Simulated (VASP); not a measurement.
All values below come from PBE GGA, VASP's PBE PAW potentials (set 64) (plane waves; VASP).

Input for VASP

POSCAR:
```
MgSe
1
    0.0000000000     2.7518329873     2.7518329873
    2.7518329873     0.0000000000     2.7518329873
    2.7518329873     2.7518329873     0.0000000000
Mg Se
1 1
Direct
  0.0000000000   0.0000000000   0.0000000000
  0.5000000000   0.5000000000   0.5000000000
```

KPOINTS:
```
Automatic
0
Gamma
 12 12 12
```

### INCAR
```
SYSTEM = MgSe
PREC = Accurate
ENCUT = 400
EDIFF = 1E-8
NELM = 100
ALGO = Normal
LREAL = .FALSE.
LASPH = .TRUE.
ISMEAR = 0
SIGMA = 0.01
GGA = PE
LMAXMIX = 4
LWAVE = .FALSE.
LCHARG = .FALSE.
IBRION = 8
NSW = 1
LEPSILON = .TRUE.
```

POTCAR, in this order: Mg Se (PBE.64 set). Program: vasp_std.

Output of the run:

**OSZICAR**
```
...
 Linear response to external field (no local field effect), progress :
  Direction:   2
       N       E                     dE             d eps       ncg     rms          rms(c)
RMM:   1    -0.854046070833E+00   -0.85405E+00   -0.33885E+00  2418   0.377E+00
RMM:   2    -0.864217321174E+00   -0.10171E-01   -0.10247E-02  1906   0.596E-01
RMM:   3    -0.864281931021E+00   -0.64610E-04   -0.10820E-04  1935   0.476E-02
RMM:   4    -0.864283014730E+00   -0.10837E-05   -0.96810E-07  2002   0.505E-03
RMM:   5    -0.864283021176E+00   -0.64458E-08   -0.25283E-08  1767   0.647E-04
 Linear response to external field (no local field effect), progress :
  Direction:   3
       N       E                     dE             d eps       ncg     rms          rms(c)
RMM:   1    -0.408039931804E+00   -0.40804E+00   -0.13065E+00  2371   0.284E+00
RMM:   2    -0.411853272554E+00   -0.38133E-02   -0.64105E-03  1864   0.463E-01
RMM:   3    -0.411879489721E+00   -0.26217E-04   -0.84478E-05  1893   0.402E-02
RMM:   4    -0.411879619063E+00   -0.12934E-06   -0.75321E-07  1914   0.426E-03
RMM:   5    -0.411879620669E+00   -0.16058E-08   -0.17862E-08  1651   0.519E-04
 Linear response to external field, progress :
  Direction:   1
       N       E                     dE             d eps       ncg     rms          rms(c)
RMM:   1    -0.698703910997E+00   -0.69870E+00   -0.26650E+00  5414   0.347E+00
RMM:   2    -0.706504224457E+00   -0.78003E-02   -0.84938E-03  4244   0.534E-01    0.136E+00
RMM:   3    -0.666282401287E+00    0.40222E-01   -0.45532E-02  4089   0.119E+00    0.726E-01
RMM:   4    -0.696337564952E+00   -0.30055E-01   -0.38397E-02  4131   0.115E+00    0.180E-01
RMM:   5    -0.716501293152E+00   -0.20164E-01   -0.10876E-03  4209   0.269E-01    0.326E-02
RMM:   6    -0.716308464104E+00    0.19283E-03   -0.14835E-05  4411   0.253E-02    0.228E-02
RMM:   7    -0.716979314199E+00   -0.67085E-03   -0.99573E-06  4288   0.259E-02    0.250E-03
RMM:   8    -0.717033302791E+00   -0.53989E-04   -0.32697E-07  4560   0.294E-03    0.808E-04
RMM:   9    -0.717050852626E+00   -0.17550E-04   -0.10881E-07  4418   0.149E-03    0.211E-04
RMM:  10    -0.717048228065E+00    0.26246E-05   -0.26924E-07  4082   0.275E-04    0.981E-05
RMM:  11    -0.717046881357E+00    0.13467E-05   -0.43630E-08  3126   0.759E-05    0.143E-05
RMM:  12    -0.717047073246E+00   -0.19189E-06    0.15865E-11  1618   0.453E-05    0.620E-06
 Linear response to external field, progress :
  Direction:   2
       N       E                     dE             d eps       ncg     rms          rms(c)
RMM:   1    -0.698167894660E+00   -0.69817E+00   -0.26597E+00  5434   0.348E+00
RMM:   2    -0.706505302437E+00   -0.83374E-02   -0.85774E-03  4250   0.540E-01    0.136E+00
RMM:   3    -0.666280638239E+00    0.40225E-01   -0.45500E-02  4097   0.119E+00    0.726E-01
RMM:   4    -0.696340571751E+00   -0.30060E-01   -0.38403E-02  4146   0.115E+00    0.180E-01
RMM:   5    -0.716500192322E+00   -0.20160E-01   -0.10894E-03  4219   0.269E-01    0.325E-02
RMM:   6    -0.716308333585E+00    0.19186E-03   -0.14966E-05  4422   0.254E-02    0.228E-02
RMM:   7    -0.716978948822E+00   -0.67062E-03   -0.99377E-06  4292   0.259E-02    0.250E-03
RMM:   8    -0.717033490700E+00   -0.54542E-04   -0.34658E-07  4569   0.295E-03    0.810E-04
RMM:   9    -0.717050843309E+00   -0.17353E-04   -0.21933E-07  4433   0.150E-03    0.209E-04
RMM:  10    -0.717048225943E+00    0.26174E-05   -0.50688E-07  4094   0.275E-04    0.980E-05
RMM:  11    -0.717046855109E+00    0.13708E-05   -0.53004E-08  3126   0.763E-05    0.136E-05
RMM:  12    -0.717047054679E+00   -0.19957E-06   -0.55127E-12  1605   0.450E-05    0.614E-06
 Linear response to external field, progress :
  Direction:   3
       N       E                     dE             d eps       ncg     rms          rms(c)
RMM:   1    -0.697828642160E+00   -0.69783E+00   -0.26563E+00  5432   0.348E+00
RMM:   2    -0.706503783761E+00   -0.86751E-02   -0.86221E-03  4250   0.541E-01    0.136E+00
RMM:   3    -0.666279507268E+00    0.40224E-01   -0.45519E-02  4097   0.119E+00    0.726E-01
RMM:   4    -0.696337441296E+00   -0.30058E-01   -0.38396E-02  4148   0.115E+00    0.180E-01
RMM:   5    -0.716502262866E+00   -0.20165E-01   -0.10886E-03  4218   0.269E-01    0.325E-02
RMM:   6    -0.716308971358E+00    0.19329E-03   -0.14870E-05  4424   0.254E-02    0.228E-02
RMM:   7    -0.716978964959E+00   -0.66999E-03   -0.99335E-06  4291   0.259E-02    0.251E-03
RMM:   8    -0.717033334973E+00   -0.54370E-04   -0.31127E-07  4571   0.295E-03    0.807E-04
RMM:   9    -0.717050872668E+00   -0.17538E-04   -0.22669E-08  4443   0.150E-03    0.211E-04
RMM:  10    -0.717048216655E+00    0.26560E-05   -0.21102E-08  4076   0.276E-04    0.979E-05
RMM:  11    -0.717046847804E+00    0.13689E-05   -0.62287E-08  3146   0.763E-05    0.137E-05
RMM:  12    -0.717047044613E+00   -0.19681E-06    0.14259E-12  1581   0.452E-05    0.615E-06
 Linear response DOF=           2
 Linear response progress:
  Degree of freedom:   1/  2
       N       E                     dE             d eps       ncg     rms          rms(c)
RMM:   1    -0.186715314829E-02   -0.18672E-02   -0.99435E-04  4505   0.430E-01
RMM:   2    -0.177595580202E-02    0.91197E-04   -0.10683E-04  4151   0.839E-02    0.360E-02
RMM:   3    -0.175517133861E-02    0.20784E-04   -0.18671E-05  4242   0.284E-02    0.207E-02
RMM:   4    -0.175527866488E-02   -0.10733E-06   -0.15141E-05  4062   0.265E-02    0.432E-03
RMM:   5    -0.174847865421E-02    0.68000E-05   -0.10100E-06  4187   0.822E-03    0.739E-04
RMM:   6    -0.174609401587E-02    0.23846E-05   -0.35769E-08  4327   0.170E-03    0.291E-04
RMM:   7    -0.174507120146E-02    0.10228E-05   -0.46383E-09  4329   0.543E-04    0.429E-05
RMM:   8    -0.174520518384E-02   -0.13398E-06   -0.50779E-11  4503   0.650E-05    0.143E-05
RMM:   9    -0.174521184905E-02   -0.66652E-08   -0.10735E-11  4467   0.242E-05    0.156E-06
 Linear response progress:
  Degree of freedom:   2/  2
       N       E                     dE             d eps       ncg     rms          rms(c)
RMM:   1    -0.816820604408E-01   -0.81682E-01    0.98738E-02  5362   0.202E+00
RMM:   2    -0.826013756031E-01   -0.91932E-03   -0.10103E-03  4156   0.257E-01    0.813E-02
RMM:   3    -0.831022307699E-01   -0.50086E-03   -0.97058E-05  3907   0.627E-02    0.446E-02
RMM:   4    -0.838612200249E-01   -0.75899E-03   -0.10302E-04  4014   0.637E-02    0.988E-03
RMM:   5    -0.839028653323E-01   -0.41645E-04   -0.41414E-06  4271   0.161E-02    0.496E-03
RMM:   6    -0.838980277198E-01    0.48376E-05   -0.25990E-08  4509   0.118E-03    0.397E-03
RMM:   7    -0.838929830153E-01    0.50447E-05   -0.45317E-08  4237   0.179E-03    0.175E-04
RMM:   8    -0.838928007954E-01    0.18222E-06   -0.90681E-10  4473   0.202E-04    0.118E-04
RMM:   9    -0.838922063034E-01    0.59449E-06   -0.88807E-10  4515   0.109E-04    0.859E-06
RMM:  10    -0.838921946643E-01    0.11639E-07   -0.18180E-09  4727   0.112E-05    0.585E-06
RMM:  11    -0.838922169669E-01   -0.22303E-07    0.31406E-09  3982   0.431E-06    0.344E-07
RMM:  12    -0.838922155557E-01    0.14112E-08   -0.54248E-11  2482   0.582E-07    0.403E-07
 Linear response finished
```

OUTCAR:
```
------------------------ aborting loop because EDIFF is reached ----------------------------------------

 HEAD OF MICROSCOPIC STATIC DIELECTRIC TENSOR (INDEPENDENT PARTICLE, excluding Hartree and local field effects)
 ------------------------------------------------------
           7.135433    -0.000000     0.000000
          -0.000000     7.135433    -0.000000
           0.000000     0.000000     7.135433
 ------------------------------------------------------

 MACROSCOPIC STATIC DIELECTRIC TENSOR (including local field effects in DFT)
 ------------------------------------------------------
           6.579740     0.000000    -0.000000
           0.000000     6.579740     0.000000
           0.000000    -0.000000     6.579740
 ------------------------------------------------------

 PIEZOELECTRIC TENSOR (including local field effects)  for field in x, y, z        (e  Angst)
          XX          YY          ZZ          XY          YZ          ZX
  --------------------------------------------------------------------------------
  x     0.00000     0.00000     0.00000     0.00000     0.00000     0.00000
  y     0.00000     0.00000     0.00000     0.00000     0.00000     0.00000
  z     0.00000     0.00000     0.00000     0.00000     0.00000     0.00000

 PIEZOELECTRIC TENSOR (including local field effects)  for field in x, y, z        (C/m^2)
          XX          YY          ZZ          XY          YZ          ZX
  --------------------------------------------------------------------------------
  x     0.00000     0.00000     0.00000     0.00000     0.00000     0.00000
  y     0.00000     0.00000     0.00000     0.00000     0.00000     0.00000
  z     0.00000     0.00000     0.00000     0.00000     0.00000     0.00000

 BORN EFFECTIVE CHARGES (including local field effects) (in |e|, cummulative output)
 ---------------------------------------------------------------------------------
 ion    1
    1     2.46741     0.00000     0.00000
    2    -0.00000     2.46741    -0.00000
    3     0.00000     0.00000     2.46741
 ion    2
    1    -2.46741    -0.00000    -0.00000
    2     0.00000    -2.46741     0.00000
    3    -0.00000    -0.00000    -2.46741

   1 f  =    5.218232 THz    32.787117 2PiTHz  174.061475 cm-1    21.580863 meV
             X         Y         Z           dx          dy          dz
      0.000000  0.000000  0.000000     0.000000    0.874620    0.000000
      2.751833  2.751833  2.751833     0.000000   -0.484809    0.000000

   2 f  =    5.218232 THz    32.787117 2PiTHz  174.061475 cm-1    21.580863 meV
             X         Y         Z           dx          dy          dz
      0.000000  0.000000  0.000000     0.874620    0.000000    0.000000
      2.751833  2.751833  2.751833    -0.484809    0.000000    0.000000

   3 f  =    5.218232 THz    32.787117 2PiTHz  174.061475 cm-1    21.580863 meV
             X         Y         Z           dx          dy          dz
      0.000000  0.000000  0.000000     0.000000    0.000000    0.874620
      2.751833  2.751833  2.751833     0.000000    0.000000   -0.484809

   4 f/i=    0.002005 THz     0.012597 2PiTHz    0.066875 cm-1     0.008291 meV
             X         Y         Z           dx          dy          dz
      0.000000  0.000000  0.000000    -0.484809    0.000000    0.000000
      2.751833  2.751833  2.751833    -0.874620    0.000000    0.000000

   5 f/i=    0.002005 THz     0.012597 2PiTHz    0.066875 cm-1     0.008291 meV
             X         Y         Z           dx          dy          dz
      0.000000  0.000000  0.000000     0.000000   -0.484809    0.000000
      2.751833  2.751833  2.751833     0.000000   -0.874620    0.000000

   6 f/i=    0.002005 THz     0.012597 2PiTHz    0.066875 cm-1     0.008291 meV
             X         Y         Z           dx          dy          dz
      0.000000  0.000000  0.000000     0.000000    0.000000   -0.484809
      2.751833  2.751833  2.751833     0.000000    0.000000   -0.874620

 MACROSCOPIC STATIC DIELECTRIC TENSOR IONIC CONTRIBUTION
 ------------------------------------------------------
          12.772173    -0.000000    -0.000000
          -0.000000    12.772173     0.000000
          -0.000000     0.000000    12.772173
 ------------------------------------------------------

 ELASTIC MODULI CONTR FROM IONIC RELAXATION (kBar)
 Direction    XX          YY          ZZ          XY          YZ          ZX
 --------------------------------------------------------------------------------
 XX           0.0000      0.0000      0.0000      0.0000      0.0000      0.0000
 YY           0.0000      0.0000      0.0000      0.0000      0.0000      0.0000
 ZZ           0.0000      0.0000      0.0000      0.0000      0.0000      0.0000
 XY           0.0000      0.0000      0.0000      0.0000      0.0000      0.0000
 YZ           0.0000      0.0000      0.0000      0.0000      0.0000      0.0000
 ZX           0.0000      0.0000      0.0000      0.0000      0.0000      0.0000
 --------------------------------------------------------------------------------

 PIEZOELECTRIC TENSOR IONIC CONTR  for field in x, y, z        (C/m^2)
          XX          YY          ZZ          XY          YZ          ZX
  --------------------------------------------------------------------------------
  x     0.00000     0.00000     0.00000     0.00000     0.00000     0.00000
  y     0.00000     0.00000     0.00000     0.00000     0.00000     0.00000
  z     0.00000     0.00000     0.00000     0.00000     0.00000     0.00000
```
(Selected blocks of OUTCAR.)

OUTCAR:
```
 val. band max:        2.9876419692   @ k =   0.0000   0.0000   0.0000

 cond. band min:       4.7414558294   @ k =   0.5000   0.5000   0.0000


 Fermi energy:         3.0284980930

 k-point     1 :       0.0000    0.0000    0.0000
  band No.  band energies     occupation
      1      -9.7996      2.00000
      2       2.9876      2.00000
      3       2.9876      2.00000
      4       2.9876      2.00000
      5       5.3946      0.00000
      6      10.4091      0.00000
      7      10.4091      0.00000
      8      10.4091      0.00000

 k-point     2 :       0.0833    0.0000    0.0000
  band No.  band energies     occupation
      1      -9.7427      2.00000
      2       2.3485      2.00000
      3       2.9435      2.00000
      4       2.9435      2.00000
      5       5.9470      0.00000
      6      10.1952      0.00000
      7      10.5352      0.00000
      8      10.5352      0.00000

 k-point     3 :       0.1667    0.0000    0.0000
  band No.  band energies     occupation
      1      -9.5799      2.00000
      2       1.1946      2.00000
      3       2.8293      2.00000
      4       2.8293      2.00000
      5       6.7210      0.00000
      6      10.0797      0.00000
      7      10.5510      0.00000
      8      10.5510      0.00000

 k-point     4 :       0.2500    0.0000    0.0000
  band No.  band energies     occupation
      1      -9.3367      2.00000
      2       0.0480      2.00000
      3       2.6867      2.00000
      4       2.6867      2.00000
      5       7.0117      0.00000
      6      10.0167      0.00000
      7      10.0167      0.00000
      8      10.6049      0.00000

 k-point     5 :       0.3333    0.0000    0.0000
  band No.  band energies     occupation
      1      -9.0626      2.00000
      2      -0.9167      2.00000
      3       2.5568      2.00000
      4       2.5568      2.00000
      5       6.9436      0.00000
      6       9.4956      0.00000
      7       9.4956      0.00000
...
```

The dielectric response may not be converged in the k-mesh; for small gaps it tends to come out too large.

The compound is MgSe in the rock salt structure. It was relaxed first.
